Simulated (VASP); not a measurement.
Level of theory: PBE GGA, VASP's PBE PAW potentials (set 64) (plane waves; VASP).

A VASP calculation is set up with these files.

**POSCAR**
```
PbO
1
    3.9995100000     0.0000000000     0.0000000000
    0.0000000000     3.9995100000     0.0000000000
    0.0000000000     0.0000000000     5.2598200000
Pb O
2 2
Direct
  0.4875340000   0.0004200000   0.2292450000
  0.0037760000   0.5043200000   0.7717150000
  0.5062800000   0.5018610000  -0.0027480000
  0.0024110000  -0.0066010000   0.0017880000
```

INCAR:
```
! general
SYSTEM  = PbO
PREC    = Accurate
ENCUT   = 400
LREAL   = .FALSE.
LASPH   = .TRUE.

! electronic loop
EDIFF   = 1E-6
NELM    = 100
ALGO    = Normal
LMAXMIX = 4

! smearing
ISMEAR  = 0
SIGMA   = 0.2

! functional
GGA     = PE

! ions
ISIF    = 2

! output
LWAVE   = .FALSE.
LCHARG  = .FALSE.
```

### KPOINTS
```
Automatic
0
Gamma
 6 6 4
0 0 0
```

POTCAR, in this order: Pb_d O (PBE.64 set). Program: vasp_std.

What does the run give for the energy per atom (σ→0), largest force?

```json
{
 "energy per atom (σ→0)": "-5376 meV/atom",
 "largest_force": "0.302 eV/Å"
}
```

File OSZICAR:
```
...
DAV:   9    -0.215002338184E+02    0.44005E-01   -0.25609E-01  5688   0.426E+00    0.284E-01
DAV:  10    -0.215030946795E+02   -0.28609E-02   -0.22357E-02  4584   0.960E-01    0.100E-01
DAV:  11    -0.215030479634E+02    0.46716E-04   -0.42609E-03  6000   0.532E-01    0.813E-02
DAV:  12    -0.215030066900E+02    0.41273E-04   -0.34063E-04  4648   0.188E-01    0.600E-02
DAV:  13    -0.215029747042E+02    0.31986E-04   -0.44897E-04  6120   0.183E-01    0.148E-02
DAV:  14    -0.215029698347E+02    0.48695E-05   -0.60395E-05  5400   0.678E-02    0.429E-03
DAV:  15    -0.215029704515E+02   -0.61681E-06   -0.62227E-06  3768   0.174E-02
   1 F= -.21502970E+02 E0= -.21502970E+02  d E =-.137447E-07
```

The structure comes from a computed database's PbO entry; how it stands against other phases isn't given here. The cell was not relaxed at this level, atoms are displaced from their ideal sites.
